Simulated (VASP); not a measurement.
Crystal: CrBr.

```
CELL_PARAMETERS angstrom
0.00000 2.66069 2.66069
2.66069 0.00000 2.66069
2.66069 2.66069 0.00000
ATOMIC_POSITIONS crystal
Cr 0.00000 0.00000 0.00000
Br 0.50000 0.50000 0.50000
```

The cell was built by a generator and needn't be a form met in nature.

Base run:

- Program: VASP 6.6.1
- Functional: r2SCAN
- Potentials or basis: VASP PAW PBE potentials, release 64 (Cr_pv, Br)
- Cutoff: 520 eV
- k mesh: 6 × 6 × 6
- Occupations: fermi-dirac, width 0.1 eV
- Spin: no spin polarisation

Its results: band gap on the k mesh none (metal or under the smearing width); pressure -4.6 GPa.

The run is repeated on the same cell with these changes: functional from r2SCAN to revPBE. What comes out?

Band gap on the k mesh none (metal or under the smearing width); pressure -3.9 GPa.

Caveats: the PAW data sets were made with another functional, which shifts forces and pressure a little; an odd number of electrons without spin polarisation forces a metal; a magnetic or distorted state may lie lower; the run has no spin polarisation; semilocal functionals often make such compounds metallic where correlation or magnetic order opens a gap, which also shifts bond lengths.

Wall time of the runs with 2 atoms in the input: revPBE single point, 9.2 s; r2SCAN single point, 49 s. They ran on one MPI rank of Intel Xeon Platinum 8488C (Sapphire Rapids). Launch command: `mpirun -np 1 vasp_std > vasp.out`. Each time covers all that its run computed. The hosts were shared with other jobs, which can slow a run.
